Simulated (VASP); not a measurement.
Calculation: vdW-DF-cx, VASP's PBE PAW potentials (set 64) (plane waves; VASP).

Input for VASP

### INCAR
```
SIGMA=0.05
ISMEAR=0   # Gaussian
EDIFFG=-0.01   # ionic stop
EDIFF=1E-7   # SCF stop (eV)
NELM=100   # most electronic steps
ISIF=4
ENCUT=520
LREAL=.False.
PREC=Accurate
GGA=CX
ALGO=Normal
NSW=30   # most ionic steps
IBRION=2   # conjugate gradients
LWAVE=.False.
SYSTEM=PbI2
AGGAC=0.0
LMAXMIX=4
LCHARG=.False.
LUSE_VDW=.True.
LASPH=.True.   # aspherical one-centre terms
```

File KPOINTS:
```
Automatic mesh
0
Gamma
6 6 3
0 0 0
```

File POSCAR:
```
PbI2
1.0
  2.2435077630  -3.8858695870   0.0000000000
  2.2435077630   3.8858695870   0.0000000000
  0.0000000000   0.0000000000   6.9544938662
Pb I
1 2
Cartesian
  0.0000000000   0.0000000000   0.0000000000
  2.2435077630   1.2952924529   1.8709479983
  2.2435077630  -1.2952924529   5.0835458679
```

POTCAR, in this order: Pb_d I (PBE.64 set). Program: vasp_std.

Task: What will the output report for the number of irreducible k-points (NKPTS), largest plane-wave count, number of space-group operations, FFT grid (NGX, NGY, NGZ)?

Result: 
| Item | Result |
|---|---|
| number of irreducible k-points (NKPTS) | 17 |
| largest plane-wave count | 3289 |
| number of space-group operations | 12 |
| FFT grid (NGX, NGY, NGZ) | 36 × 36 × 54 |

The compound is PbI2 in the 1T layered structure. This cell is one point of a volume scan, at 0.97 of the reference volume. Symmetry was kept, so distortions that lower it aren't found.
